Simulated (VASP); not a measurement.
These are r2SCAN meta-GGA, VASP's PBE PAW potentials (set 64) (plane waves; VASP) values and carry that method's errors.

VASP input:

POSCAR:
```
SiC
3.0743970
  0.4999964859  -0.8660192385   0.0037499736
  0.4999964859   0.8660192385   0.0037499736
  0.0123123776   0.0000000000   1.6416503541
Si C
2 2
Cartesian
  0.5061477871  -0.2886736568   0.8239234611
  0.5123039759   0.2886736568   1.6447486382
  0.5107747041  -0.2886736568   1.4408457230
  0.5046185152   0.2886736568   0.6200205460
```

INCAR:
```
SYSTEM = SiC
PREC = Accurate
ENCUT = 600
EDIFF = 1E-7
NELM = 100
ALGO = Normal
LREAL = .FALSE.
LASPH = .TRUE.
ISMEAR = 0
SIGMA = 0.05
METAGGA = R2SCAN
LMIXTAU = .TRUE.
LWAVE = .FALSE.
LCHARG = .FALSE.
ISIF = 2
```

File KPOINTS:
```
K-points
0
gamma
 8 8 4
```

POTCAR, in this order: Si C (PBE.64 set). Program: vasp_std.

Output of the run:

### OSZICAR
```
       N       E                     dE             d eps       ncg     rms          rms(c)
DAV:   1     0.342440179725E+02    0.34244E+02   -0.83871E+03  1872   0.138E+03
DAV:   2    -0.412225410764E+02   -0.75467E+02   -0.69246E+02  2756   0.207E+02
DAV:   3    -0.446108091297E+02   -0.33883E+01   -0.33689E+01  2452   0.438E+01
DAV:   4    -0.446488096570E+02   -0.38001E-01   -0.37973E-01  2296   0.545E+00
DAV:   5    -0.446494366710E+02   -0.62701E-03   -0.62683E-03  2388   0.672E-01    0.130E+01
DAV:   6    -0.390094470385E+02    0.56400E+01   -0.99065E+00  2296   0.213E+01    0.747E+00
DAV:   7    -0.380351375860E+02    0.97431E+00   -0.66161E-01  2212   0.716E+00    0.289E+00
DAV:   8    -0.384471314889E+02   -0.41199E+00   -0.95759E-01  2308   0.816E+00    0.178E+00
DAV:   9    -0.384285375866E+02    0.18594E-01   -0.25286E-01  2136   0.519E+00    0.468E-01
DAV:  10    -0.386270768429E+02   -0.19854E+00   -0.78518E-02  2024   0.315E+00    0.410E-01
DAV:  11    -0.386285119144E+02   -0.14351E-02   -0.39136E-03  2356   0.630E-01    0.177E-01
DAV:  12    -0.386350229686E+02   -0.65111E-02   -0.54422E-03  2028   0.935E-01    0.521E-02
DAV:  13    -0.386359164613E+02   -0.89349E-03   -0.65302E-04  2184   0.322E-01    0.536E-02
DAV:  14    -0.386355753068E+02    0.34115E-03   -0.71219E-05  2296   0.106E-01    0.423E-02
DAV:  15    -0.386361500633E+02   -0.57476E-03   -0.34543E-04  2024   0.226E-01    0.226E-02
DAV:  16    -0.386361744475E+02   -0.24384E-04   -0.10604E-05  2196   0.454E-02    0.121E-02
DAV:  17    -0.386361750300E+02   -0.58245E-06   -0.63315E-07  2356   0.900E-03    0.561E-03
DAV:  18    -0.386361756586E+02   -0.62865E-06   -0.25915E-07  1644   0.512E-03    0.338E-03
DAV:  19    -0.386361757964E+02   -0.13774E-06   -0.10311E-07  1316   0.437E-03    0.229E-03
DAV:  20    -0.386361757039E+02    0.92457E-07   -0.72168E-08  1148   0.239E-03
   1 F= -.38636176E+02 E0= -.38636176E+02  d E =-.284973E-17
```

File OUTCAR:
```
------------------------ aborting loop because EDIFF is reached ----------------------------------------
  FORCE on cell =-STRESS in cart. coord.  units (eV):
  Direction    XX          YY          ZZ          XY          YZ          ZX
  --------------------------------------------------------------------------------------
  Total       -0.0323761     -0.0317744     -0.0456349      0.0000000      0.0000000     -0.6854535
  in kB       -1.2556685     -1.2323323     -1.7698947      0.0000000      0.0000000    -26.5844700
  external PRESSURE =      -1.4192985 kB  Pullay stress =       0.0000000 kB
  volume of cell :       41.31
      direct lattice vectors                 reciprocal lattice vectors
     1.537187696 -2.662486949  0.011528908     0.325287620 -0.187794348 -0.002439657
     1.537187696  2.662486949  0.011528908     0.325287620  0.187794348 -0.002439657
     0.037853137  0.000000000  5.047084924    -0.001486090  0.000000000  0.198145319
  FREE ENERGIE OF THE ION-ELECTRON SYSTEM (eV)
  ---------------------------------------------------
  free  energy   TOTEN  =       -38.6361757039 eV

  energy  without entropy=      -38.6361757039  energy(sigma->0) =      -38.63617570
```
(Selected blocks of OUTCAR.)

The compound is SiC in the wurtzite structure, the rare 2H polytype. This cell was strained or had an atom moved on purpose.
